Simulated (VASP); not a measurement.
**InSb (relaxed from the layer:h-BN structure): computed properties**

Method: r2SCAN meta-GGA, VASP's PBE PAW potentials (set 64) (plane waves; VASP 6.6.1).

```json
{
  "space_group": "P-6m2 (187)",
  "cell": "a = b = 4.719 Å, c = 15.200 Å, α = β = 90.00°, γ = 120.00°",
  "band gap (over mesh and band path)": "none (metal, semimetal or under 0.01 eV)"
}
```

```cif
data_InSb
_chemical_formula_sum 'In1 Sb1'
_space_group_name_H-M_alt 'P 1'
_space_group_IT_number 1
_cell_length_a 4.71945
_cell_length_b 4.71945
_cell_length_c 15.20022
_cell_angle_alpha 90.000
_cell_angle_beta 90.000
_cell_angle_gamma 120.000
loop_
_space_group_symop_operation_xyz
  'x, y, z'
loop_
_atom_site_label
_atom_site_type_symbol
_atom_site_fract_x
_atom_site_fract_y
_atom_site_fract_z
_atom_site_occupancy
In1 In 0.66667 0.33333 0.50000 1
Sb1 Sb 0.33333 0.66667 0.50000 1
```

The cell holds vacuum, so volume and density refer to the whole cell. The cell holds a wide vacuum, so values per volume refer to the whole cell. Unless said otherwise, spin-orbit coupling is left out, though it shifts the bands of the heavy elements here.

The cell is a hypothetical single flat sheet with vacuum, built from a generated structure, not the zinc-blende crystal of bulk InSb. Symmetry keeps the sheet flat. Buckling was not tried here and could change the lattice constant and the gap. The length c only sets the spacing between sheets and is no property of the material.
